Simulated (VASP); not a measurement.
Level of theory: optB88-vdW, VASP's PBE PAW potentials (set 64) (plane waves; VASP).

Input for VASP

File KPOINTS:
```
k-points along high-symmetry lines
15
Line-mode
Reciprocal
  0.000000   0.000000   0.000000 ! GAMMA
  0.500000  -0.500000   0.500000 ! H

  0.500000  -0.500000   0.500000 ! H
  0.000000   0.000000   0.500000 ! N

  0.000000   0.000000   0.500000 ! N
  0.000000   0.000000   0.000000 ! GAMMA

  0.000000   0.000000   0.000000 ! GAMMA
  0.250000   0.250000   0.250000 ! P

  0.250000   0.250000   0.250000 ! P
  0.500000  -0.500000   0.500000 ! H

  0.250000   0.250000   0.250000 ! P
  0.000000   0.000000   0.500000 ! N
```

INCAR:
```
SYSTEM = V
PREC = Accurate
ENCUT = 520
EDIFF = 1E-7
NELM = 100
ALGO = Normal
LREAL = .FALSE.
LASPH = .TRUE.
ISMEAR = 0
SIGMA = 0.05
GGA = BO
PARAM1 = 0.1833333333
PARAM2 = 0.22
LUSE_VDW = .TRUE.
AGGAC = 0.0
LMAXMIX = 4
LWAVE = .FALSE.
LCHARG = .FALSE.
LORBIT = 11
ICHARG = 11
```

File POSCAR:
```
V
1.4914520
 -1.0000001039   1.0000001039   1.0000001039
  1.0000001039  -1.0000001039   1.0000001039
  1.0000001039   1.0000001039  -1.0000001039
V
1
direct
  0.0000000000   0.0000000000   0.0000000000
```

POTCAR, in this order: V_sv (PBE.64 set). Program: vasp_std. Read from the step before: CHGCAR.

The run wrote:

**OSZICAR**
```
       N       E                     dE             d eps       ncg     rms          rms(c)
DAV:   1     0.887345490274E+02    0.88735E+02   -0.75190E+03  1800   0.144E+03
DAV:   2    -0.530731396508E+01   -0.94042E+02   -0.91908E+02  1862   0.367E+02
DAV:   3    -0.665012272828E+01   -0.13428E+01   -0.13154E+01  1872   0.518E+01
DAV:   4    -0.665958577443E+01   -0.94630E-02   -0.94466E-02  1874   0.421E+00
DAV:   5    -0.665968045111E+01   -0.94677E-04   -0.94676E-04  1878   0.448E-01
DAV:   6    -0.665968261063E+01   -0.21595E-05   -0.21591E-05  1868   0.634E-02
DAV:   7    -0.665968267460E+01   -0.63969E-07   -0.64214E-07  1762   0.982E-03
   1 F= -.66596827E+01 E0= -.66559883E+01  d E =-.738880E-02
```

OUTCAR:
```
 val. band max:       10.1378118048   @ k =   0.1071  -0.1071   0.5000

 cond. band min:      10.1746921992   @ k =   0.0357  -0.0357   0.0357



 k-point     1 :       0.0000    0.0000    0.0000
  band No.  band energies     occupation
      1     -53.7831      2.00000
      2     -27.1742      2.00000
      3     -27.1742      2.00000
      4     -27.1742      2.00000
      5       3.2507      2.00000
      6      10.1374      1.06818
      7      10.1374      1.06818
      8      10.1374      1.06814
      9      12.2009      0.00000
     10      12.2009      0.00000

 k-point     2 :       0.0357   -0.0357    0.0357
  band No.  band energies     occupation
      1     -53.7779      2.00000
      2     -27.1915      2.00000
      3     -27.1817      2.00000
      4     -27.1817      2.00000
      5       3.3558      2.00000
      6      10.1305      1.22082
      7      10.1305      1.22077
      8      10.1747      0.33237
      9      12.1171      0.00000
     10      12.2322      0.00000

 k-point     3 :       0.0714   -0.0714    0.0714
  band No.  band energies     occupation
      1     -53.7626      2.00000
      2     -27.2411      2.00000
      3     -27.2041      2.00000
      4     -27.2041      2.00000
      5       3.6648      2.00000
      6      10.1158      1.51366
      7      10.1158      1.51362
      8      10.2853      0.00004
      9      11.8725      0.00000
     10      12.3223      0.00000

 k-point     4 :       0.1071   -0.1071    0.1071
  band No.  band energies     occupation
      1     -53.7383      2.00000
      2     -27.3164      2.00000
      3     -27.2404      2.00000
      4     -27.2404      2.00000
      5       4.1577      2.00000
      6      10.1093      1.62116
      7      10.1093      1.62114
      8      10.4655      0.00000
      9      11.4864      0.00000
     10      12.4606      0.00000

 k-point     5 :       0.1429   -0.1429    0.1429
  band No.  band energies     occupation
...
```

The density is held fixed in this step, so its total energy and stress have no physical meaning. The occupations are set from the points on the path alone, so they and the Fermi level they imply aren't those of a full mesh. V is a metal: the space between the printed band edges comes from the sampling and is no gap.

The compound is V in the bcc structure. It was relaxed first. The run is not spin-polarised, so no magnetic state was tried.
